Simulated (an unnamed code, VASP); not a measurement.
# SiTe: VASP beside the unnamed code

Wanted: the spread between two codes on one cell, functional and k mesh. The cell is generated by rule, not measured, and may not be a known phase. The cell is taken from a series of runs on this material, whose earlier steps may have relaxed, scaled, displaced or heated it; both programs get it as it stands.

Calculated with the unnamed code; plane waves, with VASP 6.6.1 beside it; PBEsol.

The structure was built from a prototype and need not be the compound's stable phase.

## (1) Set-up

Symmetry: F-43m, No. 216, cubic system. The conventional cell has a = 6.462 Å, b = 6.462 Å, c = 6.462 Å, α = 90.00°, β = 90.00°, γ = 90.00°. Si has 4 Te at 2.80 Å nearest. Nearest to Te lie 4 Si at 2.80 Å. Farther neighbours and most contacts between anions are not listed.

## (2) VASP: zone-centre phonons, PBEsol

Second derivatives magnify differences that forces hide, and they need a tight electronic threshold.

Lines of VASP's logs that name or quote its potential files are left out.

INCAR reads:

```
SYSTEM = SiTe
PREC = Accurate
ENCUT = 500
EDIFF = 1E-08
NELM = 120
ISMEAR = 1
SIGMA = 0.15
LREAL = .FALSE.
ALGO = Normal
GGA = PS
NBANDS = 11
LORBIT = 11
LWAVE = .FALSE.
LCHARG = .FALSE.
ISIF = 2
IBRION = 8
LASPH = .TRUE.
GGA_COMPAT = .FALSE.
KPAR = 2
```

POSCAR reads:

```
SiTe
1.0
    0.0000000000      3.2312224336      3.2312224336
    3.2312224336      0.0000000000      3.2312224336
    3.2312224336      3.2312224336      0.0000000000
Si Te
1 1
Direct
    0.0000000000      0.0000000000      0.0000000000
    0.7500000000      0.7500000000      0.7500000000
```

KPOINTS reads:

```
Automatic mesh
0
Gamma
12 12 12
0 0 0
```

Potentials, in the order of the species: Si and Te (PBE family, release 64).

Started as:

```bash
mpirun -np 2 vasp_std
```

Numbers of over 12 decimals in the logs are rounded to 6 here.

Output:

```text
[banner, memory and clock lines left out]
running    2 mpi-ranks, on    1 nodes
 distrk:  each k-point on    1 cores,    2 groups
 distr:  one band on    1 cores,    1 groups

 POSCAR found type information on POSCAR SiTe
 POSCAR found :  2 types and       2 ions
|                                                                             |
|               ----> ADVICE to this user running VASP <----                  |
|                                                                             |
|     You enforced a specific xc type in the INCAR file but a different       |
|     [... a line on the potential file left out ...]
|     I HOPE YOU KNOW WHAT YOU ARE DOING!                                     |
|                                                                             |

 LDA part: xc-table for (Slater+PW92), standard interpolation
 POSCAR, INCAR and KPOINTS ok, starting setup
 FFT: planning ... GRIDC
 FFT: planning ... GRID_SOFT
 FFT: planning ... GRID
 WAVECAR not read
 entering main loop
       N       E                     dE             d eps       ncg     rms          rms(c)
DAV:   1     0.230851519691E+02    0.23085E+02   -0.34857E+03  1584   0.657E+02
DAV:   2    -0.652676759358E+01   -0.29612E+02   -0.28527E+02  2151   0.979E+01
DAV:   3    -0.807896555135E+01   -0.15522E+01   -0.15434E+01  2044   0.230E+01
DAV:   4    -0.810260456786E+01   -0.23639E-01   -0.23636E-01  1824   0.339E+00
DAV:   5    -0.810327948462E+01   -0.67492E-03   -0.67491E-03  1976   0.560E-01    0.880E+00
DAV:   6    -0.808261791330E+01    0.20662E-01   -0.91794E-03  1751   0.476E-01    0.535E+00
DAV:   7    -0.807199643247E+01    0.10621E-01   -0.18363E-02  1785   0.692E-01    0.114E-01
DAV:   8    -0.807200341647E+01   -0.69840E-05   -0.62992E-04  1740   0.158E-01    0.634E-02
DAV:   9    -0.807202276643E+01   -0.19350E-04   -0.87693E-05  1803   0.501E-02    0.213E-02
DAV:  10    -0.807202313823E+01   -0.37180E-06   -0.23350E-06  1905   0.995E-03    0.166E-02
DAV:  11    -0.807202411951E+01   -0.98128E-06   -0.33507E-06  1728   0.964E-03    0.947E-03
DAV:  12    -0.807202419750E+01   -0.77994E-07   -0.61736E-08  1878   0.166E-03    0.496E-03
DAV:  13    -0.807202428857E+01   -0.91068E-07   -0.28663E-08  1778   0.931E-04    0.132E-03
DAV:  14    -0.807202432249E+01   -0.33915E-07   -0.50041E-09  1662   0.388E-04    0.115E-03
DAV:  15    -0.807202431233E+01    0.10156E-07   -0.14278E-10   858   0.759E-05    0.391E-04
DAV:  16    -0.807202430674E+01    0.55941E-08   -0.92207E-11   831   0.540E-05
   1 F= -.80720243E+01 E0= -.80717521E+01  d E =-.816704E-03
 Linear response reoptimize wavefunctions to high precision
DAV:   1    -0.807202430810E+01   -0.13663E-08   -0.12976E-11   879   0.229E-05
DAV:   2    -0.807202430808E+01    0.25580E-10   -0.35788E-13   828   0.101E-05
 Linear response DOF=           2
 Linear response progress:
  Degree of freedom:   1/  2
       N       E                     dE             d eps       ncg     rms          rms(c)
RMM:   1    -0.190107252725E-01   -0.19011E-01    0.76761E-03 14655   0.772E-01
RMM:   2    -0.171302736803E-01    0.18805E-02   -0.12327E-03  9645   0.204E-01    0.720E-02
RMM:   3    -0.170225239178E-01    0.10775E-03   -0.16784E-05 10125   0.398E-02    0.407E-02
RMM:   4    -0.169369970515E-01    0.85527E-04   -0.30082E-06 10300   0.154E-02    0.669E-03
RMM:   5    -0.169391435012E-01   -0.21464E-05    0.12190E-06 10457   0.406E-03    0.117E-03
RMM:   6    -0.169428719406E-01   -0.37284E-05   -0.27480E-07 10659   0.823E-04    0.361E-04
RMM:   7    -0.169420643274E-01    0.80761E-06   -0.20909E-07 10510   0.428E-04    0.904E-05
RMM:   8    -0.169416340207E-01    0.43031E-06   -0.19422E-08 10871   0.823E-05    0.355E-05
RMM:   9    -0.169416094763E-01    0.24544E-07   -0.44436E-09 10489   0.457E-05    0.538E-06
RMM:  10    -0.169416041803E-01    0.52960E-08   -0.12541E-09 11347   0.674E-06    0.361E-06
 first order change of Fermi-energy   0.52036E-03
 force on displaced ion       1 direction 1 :  -3.289   0.000   0.000
 Linear response progress:
  Degree of freedom:   2/  2
       N       E                     dE             d eps       ncg     rms          rms(c)
RMM:   1    -0.470558674346E-01   -0.47056E-01    0.64520E-02 15051   0.111E+00
RMM:   2    -0.467778182777E-01    0.27805E-03   -0.19621E-03  9864   0.282E-01    0.630E-02
RMM:   3    -0.467846616912E-01   -0.68434E-05   -0.10978E-04 10181   0.579E-02    0.436E-02
RMM:   4    -0.467881602559E-01   -0.34986E-05   -0.35918E-05 10415   0.199E-02    0.107E-02
RMM:   5    -0.467795502423E-01    0.86100E-05   -0.42050E-06 10568   0.508E-03    0.364E-03
RMM:   6    -0.467756214972E-01    0.39287E-05   -0.77810E-08 10791   0.117E-03    0.122E-03
RMM:   7    -0.467723835039E-01    0.32380E-05    0.35144E-07 10741   0.421E-04    0.205E-04
RMM:   8    -0.467726016290E-01   -0.21813E-06   -0.36774E-08 11045   0.111E-04    0.669E-05
RMM:   9    -0.467727586763E-01   -0.15705E-06   -0.34415E-08 11075   0.425E-05    0.676E-06
RMM:  10    -0.467727279848E-01    0.30691E-07    0.10484E-08 11188   0.112E-05    0.367E-06
RMM:  11    -0.467727349169E-01   -0.69321E-08   -0.10566E-08 10707   0.595E-06    0.139E-06
 first order change of Fermi-energy  -0.43536E-03
 force on displaced ion       2 direction 1 :  -3.299   0.000   0.000
 Linear response finished
```

OUTCAR, selected parts (step 2):

```text
ion  position               nearest neighbor table
   1  0.000  0.000  0.000-   2 2.80   2 2.80   2 2.80   2 2.80
   2  0.750  0.750  0.750-   1 2.80   1 2.80   1 2.80   1 2.80

  LATTYP: Found a face centered cubic cell.
 ALAT       =     6.4624448672

 Subroutine GETGRP returns: Found 24 space group operations
 (whereof 24 operations were pure point group operations)

The static configuration has the point symmetry T_d .

 Found     72 irreducible k-points:

   k-points           NKPTS =     72   k-points in BZ     NKDIM =     72   number of bands    NBANDS=     11

   dimension x,y,z NGX =    36 NGY =   36 NGZ =   36
   dimension x,y,z NGXF=    72 NGYF=   72 NGZF=   72

   ENCUT  =  500.0 eV  36.75 Ry    6.06 a.u.   8.33  8.33  8.33*2*pi/ulx,y,z

   NELECT =      10.0000    total number of electrons

 k-points in reciprocal lattice and weights: Automatic mesh
   0.00000000  0.00000000  0.00000000       0.001
   0.08333333  0.00000000  0.00000000       0.005
   0.16666667  0.00000000  0.00000000       0.005
   0.25000000  0.00000000  0.00000000       0.005
   0.33333333  0.00000000  0.00000000       0.005
   0.41666667  0.00000000  0.00000000       0.005
   0.50000000  0.00000000  0.00000000       0.002
   0.08333333  0.08333333  0.00000000       0.003
   0.16666667  0.08333333  0.00000000       0.014
[...]
-0.33333333  0.50000000  0.16666667       0.007
  -0.25000000  0.50000000  0.25000000       0.003

 average (electrostatic) potential at core
       1 -85.7772       2 -90.5232

  Total       -0.1544408     -0.1544408     -0.1544408      0.0000000     -0.0000000      0.0000000
  in kB       -3.6672637     -3.6672637     -3.6672637      0.0000000     -0.0000000      0.0000000
  external PRESSURE =      -3.6672637 kB  Pullay stress =       0.0000000 kB

  energy-cutoff  :      500.00
  volume of cell :       67.47
      direct lattice vectors                 reciprocal lattice vectors
     0.000000000  3.231222434  3.231222434    -0.154740198  0.154740198  0.154740198
     3.231222434  0.000000000  3.231222434     0.154740198 -0.154740198  0.154740198
     3.231222434  3.231222434  0.000000000     0.154740198  0.154740198 -0.154740198

 POSITION                                       TOTAL-FORCE (eV/Angst)
 -----------------------------------------------------------------------------------
      0.00000      0.00000      0.00000         0.000000     -0.000000     -0.000000
      4.84683      4.84683      4.84683        -0.000000      0.000000      0.000000
 -----------------------------------------------------------------------------------
    total drift:                               -0.000000     -0.000000     -0.000000

 Eigenvectors and eigenvalues of the dynamical matrix
 ----------------------------------------------------

   1 f  =    5.911209 THz    37.141221 2PiTHz  197.176706 cm-1    24.446785 meV
             X         Y         Z           dx          dy          dz
      0.000000  0.000000  0.000000     0.000000    0.905084    0.000000
      4.846834  4.846834  4.846834     0.000000   -0.425233    0.000000

   2 f  =    5.911209 THz    37.141221 2PiTHz  197.176706 cm-1    24.446785 meV
             X         Y         Z           dx          dy          dz
      0.000000  0.000000  0.000000     0.905084    0.000000    0.000000
      4.846834  4.846834  4.846834    -0.425233    0.000000    0.000000

   3 f  =    5.911209 THz    37.141221 2PiTHz  197.176706 cm-1    24.446785 meV
             X         Y         Z           dx          dy          dz
      0.000000  0.000000  0.000000    -0.000000    0.000000   -0.905084
      4.846834  4.846834  4.846834    -0.000000    0.000000    0.425233

   4 f/i=    0.003279 THz     0.020603 2PiTHz    0.109376 cm-1     0.013561 meV
             X         Y         Z           dx          dy          dz
      0.000000  0.000000  0.000000    -0.131074    0.321183   -0.245935
      4.846834  4.846834  4.846834    -0.278983    0.683620   -0.523459

   5 f/i=    0.003279 THz     0.020603 2PiTHz    0.109376 cm-1     0.013561 meV
             X         Y         Z           dx          dy          dz
      0.000000  0.000000  0.000000    -0.393710   -0.160672    0.000000
      4.846834  4.846834  4.846834    -0.837989   -0.341981    0.000000

   6 f/i=    0.003279 THz     0.020603 2PiTHz    0.109376 cm-1     0.013561 meV
             X         Y         Z           dx          dy          dz
      0.000000  0.000000  0.000000    -0.092925    0.227704    0.346899
      4.846834  4.846834  4.846834    -0.197786    0.484655    0.738355

 ELASTIC MODULI CONTR FROM IONIC RELAXATION (kBar)
 Direction    XX          YY          ZZ          XY          YZ          ZX
 --------------------------------------------------------------------------------
 XX          -0.0000     -0.0000     -0.0000      0.0000      0.0000      0.0000
 YY          -0.0000     -0.0000     -0.0000      0.0000      0.0000      0.0000
 ZZ          -0.0000     -0.0000     -0.0000      0.0000      0.0000      0.0000
 XY           0.0000      0.0000      0.0000    -98.9881      0.0000      0.0000
 YZ           0.0000      0.0000      0.0000      0.0000    -98.9881      0.0000
 ZX           0.0000      0.0000      0.0000      0.0000      0.0000    -98.9881
 --------------------------------------------------------------------------------
```

Energies printed during the response cycles are not total energies of the cell.

(Part 1 of 2 ends here.)

[Lines on the potential files, build, host, timing and source positions are cut from VASP's logs without a mark.]

[Logs are printed without paths, hosts, clocks, repeated set-up lines and the standing remarks that a program may print on its own settings, such as how far it seeks lower states.]

[Hosts, paths, dates, database ids (printed as entryN), source tags and the programs' standing remarks are cut or masked in the printed files.]

[VASP runs that did not converge can be left out without a line of their own.]
